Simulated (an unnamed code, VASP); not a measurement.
# Ag (Ag wire along [110], 9 atoms a period): VASP beside the unnamed code

One calculation is typed for both programs; each brings its own data sets. How far apart do they land? The structure shown is the end of the unnamed-code relaxation below.

Method: plane waves, with VASP 6.6.1 beside it; PBE, in the unnamed code.

## (1) Starting point

The cell holds 9 atoms: 9 Ag. Its edges and angles: a = 15.100 Å, b = 12.669 Å, c = 2.834 Å, α = 90.0°, β = 90.0°, γ = 90.0°. Vacuum lies along a and b. The structure's axis is c.

## (2) the unnamed code: relaxation, PBE

The unnamed code runs on its PAW soft_1 files.

This run makes the geometry at which the two programs are then compared.

Contents of input.yaml:

```yaml
crystal:
  lattice:
    - [15.1, 0.0, 0.0]
    - [0.0, 12.669, 0.0]
    - [0.0, 0.0, 2.9344931419]
  atoms:
    - { symbol: Ag, position: [0.225165563, 0.499999459, 0.0] }
    - { symbol: Ag, position: [0.5, 0.731627302, 0.0] }
    - { symbol: Ag, position: [0.5, 0.499999459, 0.0] }
    - { symbol: Ag, position: [0.774834437, 0.499999459, 0.0] }
    - { symbol: Ag, position: [0.362582781, 0.384185537, 0.5] }
    - { symbol: Ag, position: [0.362582781, 0.61581338, 0.5] }
    - { symbol: Ag, position: [0.637417219, 0.384185537, 0.5] }
    - { symbol: Ag, position: [0.637417219, 0.61581338, 0.5] }
    - { symbol: Ag, position: [0.5, 0.268371616, 0.0] }
kpoints:
  mp_grid: { grid: [1, 1, 28] }
scf:
  occupations: { method: fermi_dirac, width: 0.05 }
hamiltonian:
  xc: pbe
  pseudopotentials: { kind: paw, paw: { folder: soft_1 } }
relax:
  cell: { fix: [a, b, alpha, beta, gamma] }
  max_steps: 45
  f_tol: 0.03
```

Started as:

```sh
> dft run input.yaml --threads 4 --pin off --max-ram 16384MiB --backend cpu --events-out ev --progress --plain --runs-dir out
```

Numbers of over 12 decimals in the logs are rounded to 6 here.

What it wrote:

```text
Engine: dft, aarch64-unknown-linux-gnu
Pseudopotentials: kind: paw
Pseudopotential: Ag, paw, valence charge 19, recommended cutoff 420 eV (normal), soft_1/Ag.paw
Functional definition: PBE
  parameter kappa = 0.804
  parameter beta = 0.066725
  exchange = pbe_x(kappa = kappa, mu = beta*pi^2/3)
  correlation = pbe_c(beta = beta)
Crystal: 9 atoms, lattice volume = 561.374 Å³
Basis set: ecut = 420 eV, 10901 PW (Γ), exchange–correlation on 216×180×40 points (8 copies of the dense FFT grid, shifted against one another)
Bands: 103, of which v1, the nominal top of the filled ones, is band 86 counted from 1 (85 counted from 0)
Symmetry: 8 space group operations
Space group: Pmmm (ITA 47), of the structure as read, at distance tolerance 8.2e-5 Å
k-points: 15 of 28
Non-local potential: Ag, projectors of the file, l = 0: 3, l = 1: 2, l = 2: 2, l = 3: 1
PAW form: soft (Blöchl's): semilocal exchange-correlation on the pseudo side does not see the compensation charge
PAW one-centre angular grid: Ag, 590 points (default); XC on 64 Gauss nodes
Initial density: superposition of atomic densities (neutral atoms: chi_scale 0, normalization atom)
Initial wavefunctions: pseudopotential atomic-orbital guess
Functional: x = pbe(κ = 0.804, μ = 0.219515), c = pbe(β = 0.066725)
iter 1 solved again at ethr=3.08e-3 eV; its pass at ethr=3.10e-3 eV (dr2=5.26e0 eV) is discarded
SCF iter   1: F=—  HF=-68312.669742 eV  |F-HF|=—  |Δ(HF+E_count)|=         —  Δρ=2.72e-2  dr2=5.48e0  ethr=3.08e-3  ⟨swp⟩=2.3  Hψ=7878  notcnv=0
preconditioner: auto → LDOS  [metal: Δε(μ)=0.025 eV  Ē_g=7.609 eV  σ=0.050 eV  W_gap=0.12  n_scr=96 (ndim 8)  ℏωp=15.6 eV  f_vac=0.625  D(μ)=3.37/eV (n_scr^D=16)  β→1.0]
SCF iter   2: F=—  HF=-68313.651342 eV  |F-HF|=—  |Δ(HF+E_count)|=   9.82e-1  Δρ=3.90e-2  dr2=7.77e0  ethr=3.08e-3  ⟨swp⟩=3.6  Hψ=3423  notcnv=0  defer=9
SCF iter   3: F=—  HF=-68311.314894 eV  |F-HF|=—  |Δ(HF+E_count)|=    2.34e0  Δρ=6.17e-3  dr2=1.64e-1  ethr=3.08e-3  ⟨swp⟩=2.0  Hψ=2759  notcnv=0  defer=157
SCF iter   4: F=—  HF=-68311.287249 eV  |F-HF|=—  |Δ(HF+E_count)|=   2.76e-2  Δρ=1.27e-3  dr2=9.26e-3  ethr=9.58e-5  ⟨swp⟩=2.0  Hψ=2744  notcnv=0  defer=157
SCF iter   5: F=—  HF=-68311.285444 eV  |F-HF|=—  |Δ(HF+E_count)|=   1.80e-3  Δρ=4.01e-4  dr2=7.04e-4  ethr=5.42e-6  ⟨swp⟩=2.1  Hψ=2778  notcnv=0  defer=158
SCF iter   6: F=—  HF=-68311.285791 eV  |F-HF|=—  |Δ(HF+E_count)|=   3.47e-4  Δρ=1.45e-4  dr2=1.40e-4  ethr=4.11e-7  ⟨swp⟩=2.7  Hψ=2368  notcnv=0  defer=158
SCF iter   7: F=—  HF=-68311.285790 eV  |F-HF|=—  |Δ(HF+E_count)|=   1.08e-6  Δρ=3.00e-5  dr2=4.73e-6  ethr=8.21e-8  ⟨swp⟩=2.0  Hψ=2112  notcnv=0  defer=158
SCF iter   8: F=—  HF=-68311.285794 eV  |F-HF|=—  |Δ(HF+E_count)|=   3.71e-6  Δρ=1.25e-5  dr2=9.22e-7  ethr=2.77e-9  ⟨swp⟩=2.2  Hψ=2241  notcnv=0  defer=158
SCF iter   9: F=—  HF=-68311.285794 eV  |F-HF|=—  |Δ(HF+E_count)|=   4.18e-7  Δρ=5.50e-6  dr2=1.53e-7  ethr=5.39e-10  ⟨swp⟩=2.0  Hψ=2224  notcnv=0  defer=158
SCF iter  10: F=-68311.285794 eV  HF=-68311.285794 eV  |F-HF|=4.22e-10  |Δ(HF+E_count)|=   6.89e-8  Δρ=1.29e-6  dr2=1.02e-8  ethr=5.85e-11  ⟨swp⟩=4.0  Hψ=4907  notcnv=0
SCF 1 converged in 10 iterations: F = -68311.285794 eV  dr2 = 1.02e-8
  greatest PAW one-centre occupation: 1.001 electrons in one spin orbital (limit 2), on the Ag atom at site 2 (counted from 0), in its partial waves of l = 0
relax step   1: F+E_penalty+E_count = -68311.28579405 eV  Δ(F+E_penalty+E_count) = +0.000e0 eV  max|allowed force component| = 3.888e-1 eV/Å  Δτ_max = 0.0000 Å  P = -1.120 GPa  Ω = 561.374 Å³  fix = [a, b, alpha, beta, gamma]  reactions: a -0.848, b -0.681 GPa  (10 SCF iters, dr2 threshold 1.00e-7 eV, accepted)
[...]
relax step   2: F+E_penalty+E_count = -68311.45117567 eV  Δ(F+E_penalty+E_count) = -1.654e-1 eV  max|allowed force component| = 1.434e-1 eV/Å  Δτ_max = 0.1284 Å  P = +0.442 GPa  Ω = 541.867 Å³  energy of the carried Pulay correction = +2.677e-3 eV  fix = [a, b, alpha, beta, gamma]  reactions: a +0.587, b +0.391 GPa  (7 SCF iters, dr2 threshold 9.00e-7 eV, accepted)
[...]
relax step   3: F+E_penalty+E_count = -68311.47482363 eV  Δ(F+E_penalty+E_count) = -2.365e-2 eV  max|allowed force component| = 3.108e-2 eV/Å  Δτ_max = 0.0546 Å  P = -0.072 GPa  Ω = 542.462 Å³  energy of the carried Pulay correction = +2.594e-3 eV  fix = [a, b, alpha, beta, gamma]  reactions: a -0.030, b -0.132 GPa  (6 SCF iters, dr2 threshold 9.00e-7 eV, accepted)
[...]
relax step   4: F+E_penalty+E_count = -68311.47526589 eV  Δ(F+E_penalty+E_count) = -4.423e-4 eV  max|allowed force component| = 5.191e-3 eV/Å  Δτ_max = 0.0064 Å  P = -0.020 GPa  Ω = 542.172 Å³  energy of the carried Pulay correction = +2.634e-3 eV  fix = [a, b, alpha, beta, gamma]  reactions: a +0.022, b -0.079 GPa  (5 SCF iters, dr2 threshold 6.04e-8 eV, accepted)
[...]
relax step   5: F+E_penalty+E_count = -68311.47229567 eV  Δ(F+E_penalty+E_count) = +2.970e-3 eV  max|allowed force component| = 4.935e-3 eV/Å  Δτ_max = 0.0000 Å  P = -0.017 GPa  Ω = 542.172 Å³  fix = [a, b, alpha, beta, gamma]  reactions: a +0.025, b -0.077 GPa  stress off target by 2.23e-3 GPa on what of the cell is left free  SCF on the basis re-selected at this cell (its energy is not comparable with the rows above)  (7 SCF iters)
basis re-selected at this cell: Δ(F+E_penalty+E_count) = +2.970e-3 eV, ΔP = +0.003 GPa vs the last step (what re-selecting the basis moved, of the pressure what is left beyond the Pulay correction that the steps carried, after the strain that the cell walked since its last selection, with what the two solves' SCF thresholds leave and, on support functions, any second-order correction that the steps lacked; it is no m [...]
SCF converged after 7 iterations
Free energy (F): -68311.472296 eV
Harris-Foulkes:  -68311.472296 eV  (|F-HF|=2.91e-11)
Internal energy: -68311.452342 eV  (E = F + TS)
E sigma→0 (E₀):  -68311.462319 eV
Entropy (-TS):   -0.019954 eV (-2.217 meV/atom)
Fermi energy:    1.746025 eV
--- Per-component energies (eV) ---
  E_band       = -4714.726148
  E_kinetic    = 4211.505490
  E_local      = -109406.773458  (includes V_loc(G=0)·N_el)
  E_nonlocal   = 289.446294
  E_hartree    = 53254.794384
  E_xc         = -1424.091107
  E_vxc        = -1801.101350  (∫ρ·V_xc dr)
  E_paw        = -35607.386341  (= ΣΔE_a)
  E_vpaw       = -4517.395367  (= ΣTr[D̂ρ^β])
  E_aug_tail   = 0.003335  (compensation charges beyond the density's cutoff)
  E_ewald      = 20371.049060
  E_smearing   = -0.019954  (= −TS)
  E_closure    = -0.000000  (closes the sum)
  Σ components = -68311.472296   (vs F -68311.472296, Δ=0.00e0)
--- Forces (eV/Å), atoms counted from 1 ---
  atom   1  Ag    -0.00420180    -0.00000000     0.00000000
  atom   2  Ag     0.00000000    -0.00493504     0.00000000
  atom   3  Ag     0.00000000     0.00000000     0.00000000
  atom   4  Ag     0.00420180     0.00000000     0.00000000
  atom   5  Ag     0.00263138     0.00043444     0.00000000
  atom   6  Ag     0.00263138    -0.00043444     0.00000000
  atom   7  Ag    -0.00263138     0.00043444     0.00000000
  atom   8  Ag    -0.00263138    -0.00043444     0.00000000
  atom   9  Ag     0.00000000     0.00493504     0.00000000
  max |Σ_I F_I| component: 4.34e-19 eV/Å
--- Stress (GPa, compression-positive) ---
        0.024553       0.000000      -0.000000
        0.000000      -0.076553       0.000000
       -0.000000       0.000000       0.002235
  P = ⅓ Tr σ = -0.0166 GPa (-0.166 kbar)
--- Relaxed structure (4 steps of the walk, 4 accepted, 1 SCFs on fresh bases) ---
  F+E_penalty+E_count = -68311.47229567 eV   max|allowed force component| = 4.935e-3 eV/Å   (the final SCF, on the basis selected at the relaxed cell)
  cell:  # Å, volume = 542.1719 Å³
    - [15.1, 0.0, 0.0]
    - [0.0, 12.669, 0.0]
    - [0.0, 0.0, 2.834117]
  atoms:
    - { symbol: Ag, position: [0.230901, 0.5, 0.0] }
    - { symbol: Ag, position: [0.500000, 0.724400, 0.0] }
    - { symbol: Ag, position: [0.500000, 0.5, 0.0] }
    - { symbol: Ag, position: [0.769099, 0.5, 0.0] }
    - { symbol: Ag, position: [0.360856, 0.381415, 0.500000] }
    - { symbol: Ag, position: [0.360856, 0.618585, 0.500000] }
    - { symbol: Ag, position: [0.639144, 0.381415, 0.500000] }
    - { symbol: Ag, position: [0.639144, 0.618585, 0.500000] }
    - { symbol: Ag, position: [0.500000, 0.275600, 0.0] }
```

Wall time 78 s (4 threads of Arm Neoverse V1, shared host); peak memory 1.6 GiB.

## (3) VASP: single point, PBE

The same cell, functional, mesh and smearing now go to VASP, with its own data sets.

Lines of VASP's logs that name or quote its potential files are left out.

Contents of INCAR:

```
SYSTEM = Ag
PREC = Accurate
ENCUT = 500
EDIFF = 1E-06
NELM = 120
ISMEAR = -1
SIGMA = 0.05
LREAL = .FALSE.
ALGO = Normal
GGA = PE
NBANDS = 61
LASPH = .TRUE.
LORBIT = 11
LWAVE = .FALSE.
LCHARG = .FALSE.
ISIF = 2
GGA_COMPAT = .FALSE.
KPAR = 2
```

Contents of POSCAR:

```
Ag
1.0
   15.1000000000      0.0000000000      0.0000000000
    0.0000000000     12.6690000000      0.0000000000
    0.0000000000      0.0000000000      2.8341168322
Ag
9
Direct
    0.2309005292      0.5000000000      0.0000000000
    0.5000000000      0.7243995286      0.0000000000
    0.5000000000      0.5000000000      0.0000000000
    0.7690994708      0.5000000000      0.0000000000
    0.3608556779      0.3814154331      0.5000000000
    0.3608556779      0.6185845669      0.5000000000
    0.6391443221      0.3814154331      0.5000000000
    0.6391443221      0.6185845669      0.5000000000
    0.5000000000      0.2756004714      0.0000000000
```

Contents of KPOINTS:

```
Automatic mesh
0
Gamma
1 1 28
0 0 0
```

Potentials, in the order of the species: Ag (PBE family, release 64).

Started as:

```sh
> mpirun -np 2 vasp_std
```

What it wrote:

```text
[banner, memory and clock lines left out]
running    2 mpi-ranks, on    1 nodes
 distrk:  each k-point on    1 cores,    2 groups
 distr:  one band on    1 cores,    1 groups

 POSCAR found type information on POSCAR Ag
 POSCAR found :  1 types and       9 ions
 LDA part: xc-table for (Slater+PW92), standard interpolation
 POSCAR, INCAR and KPOINTS ok, starting setup
 FFT: planning ... GRIDC
 FFT: planning ... GRID_SOFT
 FFT: planning ... GRID
 WAVECAR not read
 entering main loop
       N       E                     dE             d eps       ncg     rms          rms(c)
DAV:   1     0.588290640857E+03    0.58829E+03   -0.41173E+04  1838   0.129E+03
DAV:   2     0.874641023434E+01   -0.57954E+03   -0.54721E+03  2061   0.273E+02
DAV:   3    -0.214648958484E+02   -0.30211E+02   -0.29348E+02  2059   0.564E+01
DAV:   4    -0.219954940845E+02   -0.53060E+00   -0.52963E+00  2031   0.786E+00
DAV:   5    -0.220059150158E+02   -0.10421E-01   -0.10420E-01  2108   0.109E+00    0.116E+01
DAV:   6    -0.205297654347E+02    0.14761E+01   -0.53735E+00  1955   0.119E+01    0.766E+00
DAV:   7    -0.204611342132E+02    0.68631E-01   -0.20134E-01  1990   0.159E+00    0.401E+00
DAV:   8    -0.204455642232E+02    0.15570E-01   -0.19207E-02  1995   0.494E-01    0.160E-01
DAV:   9    -0.204451890640E+02    0.37516E-03   -0.16930E-03  1999   0.195E-01    0.885E-02
DAV:  10    -0.204450253000E+02    0.16376E-03   -0.36653E-04  1978   0.941E-02    0.471E-02
DAV:  11    -0.204448326210E+02    0.19268E-03   -0.39008E-04  1932   0.596E-02    0.224E-02
DAV:  12    -0.204448100932E+02    0.22528E-04   -0.63974E-05  1987   0.317E-02    0.143E-02
DAV:  13    -0.204448411342E+02   -0.31041E-04   -0.28735E-05  1876   0.172E-02    0.608E-03
DAV:  14    -0.204448959996E+02   -0.54865E-04   -0.43178E-06  1397   0.794E-03    0.355E-03
DAV:  15    -0.204449945182E+02   -0.98519E-04   -0.58361E-06  1432   0.537E-03    0.216E-03
DAV:  16    -0.204450707759E+02   -0.76258E-04   -0.40035E-06  1262   0.408E-03    0.135E-03
DAV:  17    -0.204450969301E+02   -0.26154E-04   -0.15330E-06  1198   0.389E-03    0.922E-04
DAV:  18    -0.204451041102E+02   -0.71801E-05   -0.42634E-07  1160   0.115E-03    0.377E-04
DAV:  19    -0.204451057287E+02   -0.16185E-05   -0.12239E-07  1175   0.715E-04    0.205E-04
DAV:  20    -0.204451060204E+02   -0.29173E-06   -0.35532E-08  1150   0.312E-04
   1 F= -.20445106E+02 E0= -.20435110E+02  d E =-.199917E-01
```

Parts of OUTCAR (step 3):

```text
ion  position               nearest neighbor table
   1  0.231  0.500  0.000-   5 2.85   6 2.85   5 2.85   6 2.85
   2  0.500  0.724  0.000-   3 2.84   6 2.87   8 2.87   6 2.87   8 2.87
   3  0.500  0.500  0.000-   2 2.84   9 2.84   6 2.95   7 2.95   8 2.95   5 2.95   5 2.95   6 2.95
                             7 2.95   8 2.95
   4  0.769  0.500  0.000-   7 2.85   8 2.85   7 2.85   8 2.85
   5  0.361  0.381  0.500-   1 2.85   1 2.85   9 2.87   9 2.87   3 2.95   3 2.95   6 3.00
   6  0.361  0.619  0.500-   1 2.85   1 2.85   2 2.87   2 2.87   3 2.95   3 2.95   5 3.00
   7  0.639  0.381  0.500-   4 2.85   4 2.85   9 2.87   9 2.87   3 2.95   3 2.95   8 3.00
   8  0.639  0.619  0.500-   4 2.85   4 2.85   2 2.87   2 2.87   3 2.95   3 2.95   7 3.00
   9  0.500  0.276  0.000-   3 2.84   5 2.87   7 2.87   5 2.87   7 2.87

  LATTYP: Found a simple orthorhombic cell.
 ALAT       =     2.8341168322
 B/A-ratio  =     4.4701756315
 C/A-ratio  =     5.3279384352

 Subroutine GETGRP returns: Found  8 space group operations
 (whereof  8 operations were pure point group operations)

The static configuration has the point symmetry D_2h.

 Found     15 irreducible k-points:

   k-points           NKPTS =     15   k-points in BZ     NKDIM =     15   number of bands    NBANDS=     61

   dimension x,y,z NGX =   112 NGY =   96 NGZ =   24
   dimension x,y,z NGXF=   224 NGYF=  192 NGZF=   48

   ENCUT  =  500.0 eV  36.75 Ry    6.06 a.u.  27.53 23.10  5.17*2*pi/ulx,y,z

   NELECT =      99.0000    total number of electrons

 k-points in reciprocal lattice and weights: Automatic mesh
   0.00000000  0.00000000  0.00000000       0.036
   0.00000000  0.00000000  0.03571429       0.071
   0.00000000  0.00000000  0.07142857       0.071
   0.00000000  0.00000000  0.10714286       0.071
   0.00000000  0.00000000  0.14285714       0.071
   0.00000000  0.00000000  0.17857143       0.071
   0.00000000  0.00000000  0.21428571       0.071
   0.00000000  0.00000000  0.25000000       0.071
   0.00000000  0.00000000  0.28571429       0.071
[...]
0.00000000  0.00000000  0.46428571       0.071
   0.00000000  0.00000000  0.50000000       0.036

 average (electrostatic) potential at core
       1 -79.4945       2 -79.5549       3 -79.8149       4 -79.4945       5 -79.6473
       6 -79.6473       7 -79.6473       8 -79.6473       9 -79.5549

 E-fermi :  -0.7488

 k-point     1 :       0.0000    0.0000    0.0000
  band No.  band energies     occupation
    ...
     48      -3.4368      2.00000
     49      -3.1638      2.00000
     50      -1.9125      2.00000
     51      -1.3926      1.99999
     52      -1.3487      1.99999
     53      -0.3151      0.00034
     54       0.2758      0.00000
     55       0.6248      0.00000
     56       0.6716      0.00000
     57       1.4779      0.00000
    ...

 k-point     2 :       0.0000    0.0000    0.0357
  band No.  band energies     occupation
    ...
     48      -3.4615      2.00000
     49      -3.1170      2.00000
     50      -1.8756      2.00000
     51      -1.3632      1.99999
     52      -1.3083      1.99997
     53      -0.2745      0.00015
     54       0.3270      0.00000
     55       0.6585      0.00000
     56       0.7105      0.00000
     57       1.5230      0.00000
    ...

 k-point     3 :       0.0000    0.0000    0.0714
  band No.  band energies     occupation
    ...
     48      -3.5128      2.00000
     49      -2.9997      2.00000
     50      -1.7700      2.00000
     51      -1.2771      1.99995
     52      -1.1931      1.99972
     53      -0.1582      0.00001
     54       0.4759      0.00000
     55       0.7575      0.00000
     56       0.8260      0.00000
     57       1.6552      0.00000
    ...

  Total       -0.0507166     -0.3784338     -0.1476599      0.0000000     -0.0000000      0.0000000
  in kB       -0.1498731     -1.1183132     -0.4363511      0.0000000     -0.0000000      0.0000000
  external PRESSURE =      -0.5681792 kB  Pullay stress =       0.0000000 kB

  energy-cutoff  :      500.00
  volume of cell :      542.17
      direct lattice vectors                 reciprocal lattice vectors
    15.100000000  0.000000000  0.000000000     0.066225166  0.000000000  0.000000000
     0.000000000 12.669000000  0.000000000     0.000000000  0.078932828  0.000000000
     0.000000000  0.000000000  2.834116832     0.000000000  0.000000000  0.352843605

 POSITION                                       TOTAL-FORCE (eV/Angst)
 -----------------------------------------------------------------------------------
      3.48660      6.33450      0.00000         0.003956     -0.000000     -0.000000
      7.55000      9.17742      0.00000         0.000000     -0.013936      0.000000
      7.55000      6.33450      0.00000         0.000000     -0.000000     -0.000000
     11.61340      6.33450      0.00000        -0.003956     -0.000000     -0.000000
      5.44892      4.83215      1.41706         0.005515      0.004674     -0.000000
      5.44892      7.83685      1.41706         0.005515     -0.004674     -0.000000
      9.65108      4.83215      1.41706        -0.005515      0.004674      0.000000
      9.65108      7.83685      1.41706        -0.005515     -0.004674      0.000000
      7.55000      3.49158      0.00000         0.000000      0.013936     -0.000000
 -----------------------------------------------------------------------------------
    total drift:                                0.000000      0.000000      0.000000

  FREE ENERGIE OF THE ION-ELECTRON SYSTEM (eV)
  ---------------------------------------------------
  free  energy   TOTEN  =       -20.4451060204 eV

  energy  without entropy=      -20.4251143340  energy(sigma->0) =      -20.43511018

 total charge
# of ion       s       p       d       tot
------------------------------------------
    1        0.450   0.153   9.206   9.809
    2        0.426   0.189   9.194   9.809
    3        0.404   0.265   9.187   9.855
    4        0.450   0.153   9.206   9.809
    5        0.419   0.220   9.185   9.824
    6        0.419   0.220   9.185   9.824
    7        0.419   0.220   9.185   9.824
    8        0.419   0.220   9.185   9.824
    9        0.426   0.189   9.194   9.809
--------------------------------------------------
tot          3.831   1.829  82.728  88.388

[... 3 further parts left out ...]
```

## (4) Comparison

Known differences besides the potentials themselves: the data sets hold 171 valence electrons in the unnamed code (on its PAW soft_1 files) and 99 in VASP; the cutoff is 420 eV in the unnamed code and 500 eV in VASP; the unnamed code's pressure holds a Pulay correction, VASP's none. Total energies have different zeros and are not compared.

Compared:

```csv
quantity,unnamed code,VASP,difference
pressure (GPa),-0.02,-0.06,+0.04
```

The largest component of a force difference here is 9 meV/Å.

## (5) What came out

| Property | Result |
| --- | --- |
| difference in pressure (single point, PBE) | 0.040 GPa |

In words: The difference in pressure is 0.040 GPa (single point, PBE), within the 1 GPa picked in this series as the mark of a large difference. The data sets hold unlike numbers of valence electrons (171 in the unnamed code and 99 in VASP), so part of the differences may come from the potentials. How closely two codes agree says nothing of how well the functional describes the real material.

[Lines on the potential files, build, host, timing and source positions are cut from VASP's logs without a mark.]

[Logs are printed without paths, hosts, clocks, repeated set-up lines and the standing remarks that a program may print on its own settings, such as how far it seeks lower states.]

[Hosts, paths, dates, database ids (printed as entryN), source tags and the programs' standing remarks are cut or masked in the printed files.]

[VASP runs that did not converge can be left out without a line of their own.]
